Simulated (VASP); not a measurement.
```
KCl
1.0
    0.00000     3.20790     3.20790
    3.20790     0.00000     3.20790
    3.20790     3.20790     0.00000
K Cl
1 1
Cartesian
  0.00000   0.00000   0.00000
  3.20790   3.20790   3.20790
```

The base run (VASP): PBE GGA, plane waves, VASP's PBE PAW potentials (set 64). Settings: 400 eV cut-off, 7×7×7 Γ-centred mesh, Gaussian smearing of 0.050 eV, potentials K_sv Cl.

The base run took about 8 core-seconds. Costs are core time on shared hosts, one run each; read them as rough ratios.

Pressures at a finite cut-off, here 400 eV, hold a Pulay part. The rows that change only ENCUT show how far the pressure moves with the cut-off.

```json
[
 {"setting": "base run", "cost over the base run": "reference", "electronic steps": "13", "bands": "12", "pressure (GPa)": "-0.23"},
 {"setting": "ENCUT = 520, POTCAR K_pv Cl (PBE.64 set)", "cost over the base run": "within a factor of 2", "electronic steps": "13", "bands": "11", "pressure (GPa)": "0.01"},
 {"setting": "ENCUT = 520", "cost over the base run": "within a factor of 2", "electronic steps": "13", "bands": "12", "pressure (GPa)": "-0.24"},
 {"setting": "ENCUT = 800, POTCAR K_sv Cl_h (PBE.64 set)", "cost over the base run": "about 3 times", "electronic steps": "13", "bands": "12", "pressure (GPa)": "-0.23"},
 {"setting": "ENCUT = 800", "cost over the base run": "about 3 times", "electronic steps": "13", "bands": "12", "pressure (GPa)": "-0.20"}
]
```

Left out are runs that failed, have no time on record or changed the cell.

The compound is KCl in the rock salt structure. The cell was not relaxed at this level.
